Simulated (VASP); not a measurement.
The system is Al3InN4.

```
Al In N
1.0
     6.54914    0.00000    0.00000
     0.00000    5.66986    0.00000
     0.00000    0.00000    5.23527
Al In N
6 2 8
Cartesian
  0.0000 0.9452 2.6176
  1.6373 3.7801 2.6176
  4.9119 3.7801 2.6176
  3.2746 4.7247 0.0000
  4.9119 1.8898 0.0000
  1.6373 1.8898 0.0000
  3.2746 0.9452 2.6176
  0.0000 4.7247 0.0000
  0.0000 0.9452 4.5809
  1.6373 3.7801 4.5809
  4.9119 3.7801 4.5809
  0.0000 4.7247 2.0156
  3.2746 4.7247 1.9632
  4.9119 1.8898 1.9632
  1.6373 1.8898 1.9632
  3.2746 0.9452 4.6332
```

The cell was built by a generator and needn't be a form met in nature.

| Item | Value |
| --- | --- |
| Program | VASP 6.6.1 |
| Task | relaxation of cell and atoms |
| Functional | PBE |
| Potentials or basis | VASP PAW PBE potentials, release 64 (Al, In_d, N) |
| Cutoff | 520 eV |
| k mesh | 2 × 3 × 3 |
| Occupations | gaussian, width 0.15 eV |
| Spin | no spin polarisation |

At the start: pressure -0.0 GPa; volume 12.15 Å³/atom.

Where does the relaxation end?

Over 10 steps the energy falls by 167.6 meV/atom and the volume is 11.78 Å³/atom (-3.0 %); space group Pmn2_1 (No. 31, to 0.05 Å).

The path:
```csv
step,energy change (eV),largest force (eV/Å),pressure (GPa),volume (Å³)
1,0.0000,3.9439,-0.04,194.40
2,-2.5049,0.6521,-4.91,194.30
3,-2.5062,0.6451,-4.90,194.30
4,-2.5961,0.2614,4.50,184.10
5,-2.6514,0.2992,0.88,187.88
6,-2.6513,0.3151,0.45,188.04
7,-2.6706,0.1709,-0.01,188.72
8,-2.6715,0.2171,-0.30,188.95
9,-2.6802,0.1017,-0.04,188.68
10,-2.6815,0.0797,0.02,188.55
```

Final structure:
```
CELL_PARAMETERS angstrom
6.47648 0.00000 0.00000
0.00000 5.57641 0.00000
0.00000 0.00000 5.22082
ATOMIC_POSITIONS crystal
Al 0.00000 0.17934 0.50029
Al 0.24953 0.66255 0.49930
Al 0.75047 0.66255 0.49930
Al 0.50000 0.82066 0.00029
Al 0.74953 0.33745 0.99930
Al 0.25047 0.33745 0.99930
In 0.50000 0.16484 0.49712
In 0.00000 0.83516 0.99712
N 0.00000 0.20309 0.86633
N 0.27181 0.65271 0.86399
N 0.72819 0.65271 0.86399
N 0.00000 0.84167 0.41968
N 0.50000 0.79691 0.36633
N 0.77181 0.34729 0.36399
N 0.22819 0.34729 0.36399
N 0.50000 0.15833 0.91968
```

Caveat: the k mesh is coarse (spacing up to 0.48 Å⁻¹), so the values aren't converged; the relaxation stopped at a loose force limit of 0.08 eV/Å, so its end isn't a converged minimum.

The PBE cell relaxation behind this (16 atoms in its input) needed 3.4 min (wall time) on one MPI rank of AMD EPYC 9R45 (Zen 5). The command was `mpirun -np 1 vasp_std > vasp.out`. The host was shared, so the time is rough.
